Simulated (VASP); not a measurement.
# Ni5C2 in VASP: notebook, part 3 of 3

VASP 6.6.1.

## 5. Single point, optB86b-vdW, collinear spin, ferromagnetic start

File INCAR:

```
SYSTEM = Ni5C2
PREC = Accurate
ENCUT = 520
EDIFF = 1E-6
ISMEAR = -1
SIGMA = 0.05
LREAL = .False.
LASPH = .True.
NELM = 150
ALGO = Normal
ISIF = 2
LWAVE = .False.
LCHARG = .False.
ISPIN = 2
MAGMOM = 1 1 1 1 1 0 0
LORBIT = 11
LMAXMIX = 4
GGA = MK
LUSE_VDW = .True.
AGGAC = 0.0
PARAM1 = 0.1234
PARAM2 = 1.0
NBANDS = 42
```

File KPOINTS:

```
regular mesh
0
Gamma
  12 12 1
  0 0 0
```

File POSCAR:

```
Ni5C2
1.0
    2.4920000000      0.0000000000      0.0000000000
   -1.2460000000      2.1581353062      0.0000000000
    0.0000000000      0.0000000000     23.2560000000
Ni C
5 2
Direct
    0.0000000000      0.0000000000      0.2794977640
    0.3333333333      0.6666666667      0.3669590643
    0.6666666667      0.3333333333      0.4544203646
    0.0000000000      0.0000000000      0.5418816649
    0.3333333333      0.6666666667      0.6293429653
    0.3333333333      0.6666666667      0.7205022360
    0.6666666667      0.3333333333      0.7205022360
```

Potentials or basis: VASP PAW PBE potentials, release 64 (Ni, C).

On the command line:

```
$ cat potpaw_PBE.64/Ni/POTCAR potpaw_PBE.64/C/POTCAR > POTCAR
$ mpirun -np 1 vasp_std > vasp.out
```

OUTCAR:

```text
SYSTEM = Ni5C2
   PREC = Accurate
   ENCUT = 520
   EDIFF = 1E-6
   ISMEAR = -1
   LREAL = .False.
   LASPH = .True.
   NELM = 150
   ISIF = 2
   ISPIN = 2
   LORBIT = 11
   GGA = MK

 ion  position               nearest neighbor table
   1  0.000  0.000  0.279-   2 2.49   2 2.49   2 2.49
   2  0.333  0.667  0.367-   3 2.49   1 2.49   3 2.49   1 2.49   1 2.49   3 2.49
   3  0.667  0.333  0.454-   2 2.49   2 2.49   4 2.49   4 2.49   4 2.49   2 2.49
   4  0.000  0.000  0.542-   3 2.49   3 2.49   3 2.49   5 2.49   5 2.49   5 2.49
   5  0.333  0.667  0.629-   6 2.12   4 2.49   4 2.49   4 2.49   7 2.56   7 2.56   7 2.56
   6  0.333  0.667  0.721-   7 1.44   7 1.44   7 1.44   5 2.12
   7  0.667  0.333  0.721-   6 1.44   6 1.44   6 1.44   5 2.56   5 2.56   5 2.56

  LATTYP: Found a hexagonal cell.
 ALAT       =     2.4920000000
 C/A-ratio  =     9.3322632424

  Lattice vectors:

 A1 = (   2.4920000000,   0.0000000000,   0.0000000000)
 A2 = (  -1.2460000000,   2.1581353062,   0.0000000000)
 A3 = (   0.0000000000,   0.0000000000,  23.2560000000)

Analysis of symmetry for initial positions (statically):
=====================================================================
 Subroutine PRICEL returns:
 Original cell was already a primitive cell.

 Routine SETGRP: Setting up the symmetry group for a
 hexagonal supercell.

 Subroutine GETGRP returns: Found  6 space group operations
 (whereof  6 operations were pure point group operations)
 out of a pool of 24 trial point group operations.

The static configuration has the point symmetry C_3v.

Analysis of symmetry for dynamics (positions and initial velocities):
=====================================================================
 Subroutine PRICEL returns:
 Original cell was already a primitive cell.

 Routine SETGRP: Setting up the symmetry group for a
 hexagonal supercell.

 Subroutine GETGRP returns: Found  6 space group operations
 (whereof  6 operations were pure point group operations)
 out of a pool of 24 trial point group operations.

The dynamic configuration has the point symmetry C_3v.

Analysis of structural, dynamic, and magnetic symmetry:
=====================================================================
 Subroutine PRICEL returns:
 Original cell was already a primitive cell.

 Routine SETGRP: Setting up the symmetry group for a
 hexagonal supercell.

 Subroutine GETGRP returns: Found  6 space group operations
 (whereof  6 operations were pure point group operations)
 out of a pool of 24 trial point group operations.

The overall configuration has the point symmetry C_3v.

 Subroutine INISYM returns: Found  6 space group operations
 (whereof  6 operations are pure point group operations),
 and found     1 'primitive' translations

----------------------------------------------------------------------------------------

                                     Primitive cell

  volume of cell :     125.0725

  direct lattice vectors                    reciprocal lattice vectors
     2.492000000  0.000000000  0.000000000     0.401284109  0.231681488  0.000000000
    -1.246000000  2.158135306  0.000000000     0.000000000  0.463362977  0.000000000
     0.000000000  0.000000000 23.256000000     0.000000000  0.000000000  0.042999656

  length of vectors
[... 97 lines left out ...]
   NELECT =      58.0000    total number of electrons
   NUPDOWN=      -1.0000    fix difference up-down
   EMIN   =  10.00;   EMAX   =-10.00  energy-range for DOS
   EFERMI =   0.00;   METHOD = LEGACY
   ISMEAR =    -1;   SIGMA  =   0.05  broadening in eV -4-tet -1-fermi 0-gaus
   EFERMI_NEDOS =   21; number of points for ismear=-14 and -15
   IALGO  =     38    algorithm
   IMIX   =      4    mixing-type and parameters
     AMIX     =   0.40;   BMIX     =  1.00
     AMIX_MAG =   1.60;   BMIX_MAG =  1.00
  volume/ion in A,a.u.               =      17.87       120.58
  Fermi-wavevector in a.u.,A,eV,Ry     =   1.267156  2.394579 21.846679  1.605686
  Thomas-Fermi vector in A             =   2.400319
   LORBIT       =     11    0 simple, 1 ext, 2 COOP (PROOUT), +10 PAW based schemes
   GGA     = MK    functional components
   LHFCALC =     F    Hartree Fock is set to
   AEXX    =    0.0000 exact exchange contribution
   IVDW_NL    =     1    kernel type
   BPARAM     = 6.3000
   IVDW    =     0    specifies the selected vdW correction
   LEPSILON=     F    determine dielectric tensor
   LRPA    =     F    only Hartree local field effects (RPA)
 spin polarized calculation
  energy-cutoff  :      520.00
  volume of cell :      125.07
 maximum number of plane-waves:      3407
 NGX is ok and might be reduce to    20
   NGX =  9   NGY =  9   NGZ = 87

 number of electron      58.0000002 magnetization       3.0218170

 Free energy of the ion-electron system (eV)
  ---------------------------------------------------
  ext. energy  EPLUGINS =         0.00000000
  ---------------------------------------------------
  free energy    TOTEN  =       -29.26762948 eV

  energy without entropy =      -29.18192623  energy(sigma->0) =      -29.22477785

 E-fermi :   2.8818     XC(G=0):  -7.9569

 val. band max:        2.8753376266   @ k =   0.1667   0.1667   0.0000
 cond. band min:       2.8870212431   @ k =   0.3333   0.2500   0.0000
 fundamental gap:      0.0116836165
 Fermi energy:         2.8817855158

 spin component 1

 k-point     1 :       0.0000    0.0000    0.0000
  band No.  band energies     occupation
      1     -17.5525      1.00000
      2      -6.7892      1.00000
      3      -5.6431      1.00000
      4      -4.5981      1.00000
      5      -3.2464      1.00000
      6      -2.1843      1.00000
[... 825 lines left out ...]
     40      11.1778      0.00000
     41      12.1560      0.00000
 Fermi energy:         2.8817855158

 spin component 2

 k-point     1 :       0.0000    0.0000    0.0000
  band No.  band energies     occupation
      1     -17.5376      1.00000
      2      -6.7764      1.00000
      3      -5.6599      1.00000
      4      -4.6073      1.00000
      5      -3.2155      1.00000
      6      -1.9920      1.00000
[... 825 lines left out ...]
     40      11.3439      0.00000
     41      12.3079      0.00000
 [bands above 41 left out]

------------------------ aborting loop because EDIFF is reached ----------------------------------------

  FORCE on cell =-STRESS in cart. coord.  units (eV):
  Direction    XX          YY          ZZ          XY          YZ          ZX
  --------------------------------------------------------------------------------------
  -------------------------------------------------------------------------------------
  Total       -2.0818012     -2.0818012     -2.1544865      0.0000000      0.0000000      0.0000000
  in kB      -26.6678568    -26.6678568    -27.5989547      0.0000000      0.0000000      0.0000000
  external PRESSURE =     -26.9782228 kB  Pullay stress =       0.0000000 kB

 VOLUME and BASIS-vectors are now :
 -----------------------------------------------------------------------------
  energy-cutoff  :      520.00
  volume of cell :      125.07
      direct lattice vectors                 reciprocal lattice vectors
     2.492000000  0.000000000  0.000000000     0.401284109  0.231681488  0.000000000
    -1.246000000  2.158135306  0.000000000     0.000000000  0.463362977  0.000000000
     0.000000000  0.000000000 23.256000000     0.000000000  0.000000000  0.042999656

 POSITION                                       TOTAL-FORCE (eV/Angst)
 -----------------------------------------------------------------------------------
      0.00000      0.00000      6.50000         0.000000      0.000000      0.323667
     -0.00000      1.43876      8.53400        -0.000000      0.000000     -0.102822
      1.24600      0.71938     10.56800        -0.000000     -0.000000      0.019557
      0.00000      0.00000     12.60200         0.000000      0.000000     -0.016043
     -0.00000      1.43876     14.63600         0.000000      0.000000     -0.190852
     -0.00000      1.43876     16.75600         0.000000      0.000000     -0.000737
      1.24600      0.71938     16.75600         0.000000      0.000000     -0.032770
 -----------------------------------------------------------------------------------
    total drift:                                0.000001     -0.000001      0.000533

  FREE ENERGIE OF THE ION-ELECTRON SYSTEM (eV)
  ---------------------------------------------------
  free  energy   TOTEN  =       -29.2676294753 eV

  energy  without entropy=      -29.1819262313  energy(sigma->0) =      -29.22477785

Total vdW correction in eV:     10.3408043

 total charge

# of ion       s       p       d       tot
------------------------------------------
    1        0.487   0.374   8.317   9.178
    2        0.492   0.488   8.325   9.305
    3        0.497   0.491   8.324   9.313
    4        0.494   0.495   8.321   9.310
    5        0.466   0.468   8.405   9.339
    6        0.848   1.790   0.000   2.639
    7        0.854   1.752   0.000   2.605
--------------------------------------------------
tot          4.139   5.859  41.692  51.689

 magnetization (x)

# of ion       s       p       d       tot
------------------------------------------
    1       -0.006  -0.022   0.674   0.646
    2       -0.008  -0.024   0.699   0.667
    3       -0.006  -0.023   0.658   0.630
    4       -0.006  -0.019   0.624   0.599
    5       -0.005  -0.018   0.531   0.507
    6       -0.001  -0.016   0.000  -0.017
    7        0.002   0.029   0.000   0.031
--------------------------------------------------
tot         -0.029  -0.092   3.186   3.064
```

Wall time 18 min (1 thread of Intel Xeon Platinum 8488C (Sapphire Rapids), shared host); peak memory 0.77 GiB.

Results:

- Free energy: -29.2676 eV
- Largest force: 0.324 eV/Å
- Band gap on the k mesh: none (metal or under the smearing width)
- Net moment: 3.02 μB per cell
- Site moments: Ni +0.65, +0.67, +0.63, +0.60, +0.51; C -0.02, +0.03 μB
- Valence electrons inside the program's atomic spheres: Ni 9.18, 9.30, 9.31, 9.34; C 2.64, 2.60

Forces in eV/Å, atoms in the order of the input:
```
Ni   0.000  0.000  0.324
Ni   0.000  0.000 -0.103
Ni   0.000  0.000  0.020
Ni   0.000  0.000 -0.016
Ni   0.000  0.000 -0.191
C    0.000  0.000 -0.001
C    0.000  0.000 -0.033
```

Caveat: the PAW data sets were made with another functional, which shifts forces and pressure a little.

## 6. Single point, rev-vdW-DF2, collinear spin, ferromagnetic start

INCAR: that of step 5 with these lines changed.

```diff
@@ -21,3 +21,4 @@
 PARAM1 = 0.1234
-PARAM2 = 1.0
+PARAM2 = 0.711357
+ZAB_VDW = -1.8867
 NBANDS = 42
```

KPOINTS is that of step 5.

POSCAR is that of step 5.

Potentials or basis: VASP PAW PBE potentials, release 64 (Ni, C).

On the command line:

```
$ cat potpaw_PBE.64/Ni/POTCAR potpaw_PBE.64/C/POTCAR > POTCAR
$ mpirun -np 1 vasp_std > vasp.out
```

Wall time 15 min (1 thread of Intel Xeon Platinum 8488C (Sapphire Rapids), shared host); peak memory 0.77 GiB.

It converged, with:

```yaml
Free_energy: -30.9129 eV
Largest_force: 0.305 eV/Å
Band_gap_on_the_k_mesh: none (metal or under the smearing width)
Net_moment: 2.99 μB per cell
Site_moments: Ni +0.64, +0.66, +0.62, +0.59, +0.50; C -0.02, +0.03 μB
Valence_electrons_inside_the_program's_atomic_spheres: Ni 9.18, 9.31, 9.34; C 2.64, 2.60
```

Forces on the atoms (eV/Å):
```
Ni   0.000  0.000  0.305
Ni   0.000  0.000 -0.101
Ni   0.000  0.000  0.021
Ni   0.000  0.000 -0.019
Ni   0.000  0.000 -0.184
C    0.000  0.000 -0.004
C    0.000  0.000 -0.018
```

Levels at points of the mesh, in eV from the Fermi level:
Spin up:
| k point | band 26 | band 27 | band 28 | band 29 | band 30 | band 31 | band 32 | band 33 | band 34 | band 35 |
| --- | --- | --- | --- | --- | --- | --- | --- | --- | --- | --- |
| (0.00, 0.00, 0.00) | -1.21 | -1.21 | -1.02 | -1.02 | -0.74 | -0.74 | -0.59 | -0.59 | -0.09 | 2.11 |
| (0.50, 0.00, 0.00) | -0.49 | -0.47 | -0.40 | -0.34 | -0.04 | 1.02 | 1.91 | 2.43 | 2.63 | 3.27 |
Spin down:
| k point | band 23 | band 24 | band 25 | band 26 | band 27 | band 28 | band 29 | band 30 |
| --- | --- | --- | --- | --- | --- | --- | --- | --- |
| (0.00, 0.00, 0.00) | -1.35 | -0.71 | -0.71 | -0.65 | -0.65 | -0.44 | -0.44 | -0.12 |
| (0.50, 0.00, 0.00) | 0.01 | 0.08 | 0.15 | 0.19 | 0.24 | 0.31 | 0.35 | 0.41 |

Caveat: the PAW data sets were made with another functional, which shifts forces and pressure a little.

## 7. Overview

| level | gap on the mesh (eV) | moment (μB) | largest force (eV/Å) |
| --- | --- | --- | --- |
| vdW-DF | none | 2.94 | 0.23 |
| vdW-DF2 | none | 2.71 | 0.46 |
| optB88-vdW | none | 2.86 | 0.23 |
| optB86b-vdW | none | 3.02 | 0.32 |
| rev-vdW-DF2 | none | 2.99 | 0.31 |

Alike in all rows: task single point; potentials or basis VASP PAW PBE potentials, release 64 (Ni, C); spin collinear, ferromagnetic start; cell as given; k mesh 12 × 12 × 1; cutoff (eV) 520; smearing fermi-dirac 0.05 eV.

Every run on the cell as given and a fine mesh finds a metal.

Caveats: the PAW data sets were made with another functional, which shifts forces and pressure a little.

Absolute energies hang on the potentials; compare differences alone.
